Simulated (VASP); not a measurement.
Computed with LDA (Ceperley-Alder, Perdew-Zunger), VASP's LDA PAW potentials (set 64) (plane waves; VASP).

VASP ran on this input.

**INCAR**
```
SYSTEM = Fe3Ge2
PREC = Accurate; ENCUT = 400; LREAL = .FALSE.
LASPH = .TRUE.
EDIFF = 1E-7; NELM = 100; ALGO = Normal
LMAXMIX = 4
ISMEAR = -5
ISPIN = 2
ISIF = 2
LWAVE = .FALSE.; LCHARG = .TRUE.; LORBIT = 11
NEDOS = 601
LEFG = .TRUE.
```

KPOINTS:
```
Automatic
0
G
10 10 7
0 0 0
```

File POSCAR:
```
Fe3Ge2
3.8875120
  0.9999999813   0.0000000000   0.0000000000
 -0.4999999907   0.8660254887   0.0000000000
  0.0000000000   0.0000000000   1.2247252614
Fe Ge
3 2
Cart
  0.0000000000   0.0000000000   0.9136886505
  0.0000000000   0.0000000000   0.3110366109
  0.5000004907   0.2886748742   1.2247252614
  0.5000004907   0.2886748742   0.6123626307
 -0.0000005000   0.5773506145   1.2247252614
```

POTCAR, in this order: Fe Ge_d (LDA.64 set). Program: vasp_std. The INCAR's line for the spin-polarised start is left out here.

The resulting files:

OSZICAR:
```
       N       E                     dE             d eps       ncg     rms          rms(c)
DAV:   1     0.434609685108E+03    0.43461E+03   -0.19597E+04  8123   0.335E+03
DAV:   2     0.317460018549E+02   -0.40286E+03   -0.38944E+03  7392   0.685E+02
DAV:   3    -0.393673120861E+02   -0.71113E+02   -0.68122E+02  7512   0.214E+02
DAV:   4    -0.429547936790E+02   -0.35875E+01   -0.35410E+01  9339   0.585E+01
DAV:   5    -0.430448203904E+02   -0.90027E-01   -0.89895E-01  8719   0.959E+00    0.230E+01
DAV:   6    -0.542518942699E+02   -0.11207E+02   -0.74391E+01  9846   0.112E+02    0.502E+01
DAV:   7    -0.430655571339E+02    0.11186E+02   -0.80186E+01  9848   0.993E+01    0.223E+01
DAV:   8    -0.387994752737E+02    0.42661E+01   -0.15222E+01  9092   0.650E+01    0.504E+00
DAV:   9    -0.389371204455E+02   -0.13765E+00   -0.23396E+00  8632   0.147E+01    0.348E+00
DAV:  10    -0.388904810306E+02    0.46639E-01   -0.27663E-01 10317   0.689E+00    0.175E+00
DAV:  11    -0.389013440763E+02   -0.10863E-01   -0.53058E-02  9283   0.220E+00    0.737E-01
DAV:  12    -0.389061999790E+02   -0.48559E-02   -0.10291E-02 10146   0.118E+00    0.508E-01
DAV:  13    -0.389077332073E+02   -0.15332E-02   -0.56360E-03 10440   0.106E+00    0.280E-01
DAV:  14    -0.389085184946E+02   -0.78529E-03   -0.27081E-03  9946   0.603E-01    0.127E-01
DAV:  15    -0.389086155760E+02   -0.97081E-04   -0.31575E-04 10486   0.181E-01    0.626E-02
DAV:  16    -0.389085782670E+02    0.37309E-04   -0.60144E-05  8301   0.105E-01    0.209E-02
DAV:  17    -0.389085863800E+02   -0.81130E-05   -0.40826E-06  9198   0.268E-02    0.117E-02
DAV:  18    -0.389085761662E+02    0.10214E-04   -0.11513E-06  8517   0.171E-02    0.385E-03
DAV:  19    -0.389085744799E+02    0.16863E-05   -0.18918E-07  4445   0.526E-03    0.201E-03
DAV:  20    -0.389085727427E+02    0.17372E-05   -0.15680E-07  4446   0.308E-03    0.650E-04
DAV:  21    -0.389085727874E+02   -0.44703E-07   -0.46590E-08  3777   0.207E-03
   1 F= -.38908573E+02 E0= -.38908573E+02  d E =0.000000E+00  mag=     4.3610
```

**OUTCAR**
```
------------------------ aborting loop because EDIFF is reached ----------------------------------------
  FORCE on cell =-STRESS in cart. coord.  units (eV):
  Direction    XX          YY          ZZ          XY          YZ          ZX
  --------------------------------------------------------------------------------------
  Total       -0.0442822     -0.0442822     -0.0805577      0.0000000      0.0000000     -0.0000000
  in kB       -1.1385588     -1.1385591     -2.0712537      0.0000000      0.0000000     -0.0000000
  external PRESSURE =      -1.4494572 kB  Pullay stress =       0.0000000 kB
  volume of cell :       62.31
      direct lattice vectors                 reciprocal lattice vectors
     3.887511927  0.000000000  0.000000000     0.257233937  0.148514066  0.000000000
    -1.943755964  3.366684480  0.000000000     0.000000000  0.297028131  0.000000000
     0.000000000  0.000000000  4.761134150     0.000000000  0.000000000  0.210033989
 POSITION                                       TOTAL-FORCE (eV/Angst)
 -----------------------------------------------------------------------------------
      0.00000      0.00000      3.55198        -0.000000      0.000000      0.003095
      0.00000      0.00000      1.20916        -0.000000      0.000000     -0.003095
      1.94376      1.12223      0.00000        -0.000000      0.000000      0.000000
      1.94376      1.12223      2.38057        -0.000000     -0.000000      0.000000
     -0.00000      2.24446      0.00000         0.000000      0.000000      0.000000
 -----------------------------------------------------------------------------------
    total drift:                               -0.000276      0.000163      0.000000
  FREE ENERGIE OF THE ION-ELECTRON SYSTEM (eV)
  ---------------------------------------------------
  free  energy   TOTEN  =       -38.9085727874 eV

  energy  without entropy=      -38.9085727874  energy(sigma->0) =      -38.90857279

 total charge

# of ion       s       p       d       tot
------------------------------------------
    1        0.448   0.551   6.396   7.396
    2        0.448   0.551   6.396   7.396
    3        0.492   0.684   6.622   7.798
    4        1.111   1.280  10.095  12.486
    5        1.141   1.377  10.138  12.657
--------------------------------------------------
tot          3.642   4.444  39.647  47.732

 magnetization (x)

# of ion       s       p       d       tot
------------------------------------------
    1        0.001   0.006   1.725   1.732
    2        0.001   0.006   1.725   1.732
    3       -0.001  -0.012   1.007   0.995
    4       -0.008  -0.079   0.002  -0.085
    5       -0.001  -0.065   0.013  -0.053
--------------------------------------------------
tot         -0.007  -0.144   4.472   4.320

 Electric field gradients after diagonalization (V/A^2)
 (convention: |V_zz| > |V_xx| > |V_yy|)
----------------------------------------------------------------------
 ion       V_xx      V_yy      V_zz     asymmetry (V_yy - V_xx)/ V_zz
----------------------------------------------------------------------
   1      32.263    32.255   -64.517       0.000
   2      32.263    32.255   -64.517       0.000
   3     -12.460   -12.459    24.919       0.000
   4      25.873    25.865   -51.738       0.000
   5     -96.078   -96.069   192.147       0.000
```
(Selected blocks of OUTCAR.)

The run has a spin-polarised start. For a metal the tetrahedron method with Blöchl corrections gives inexact stress and forces.

The structure comes from a computed database's Fe3Ge2 entry (P-6m2); how it stands against other phases isn't given here. It was relaxed first, which changed the volume by -9 %.
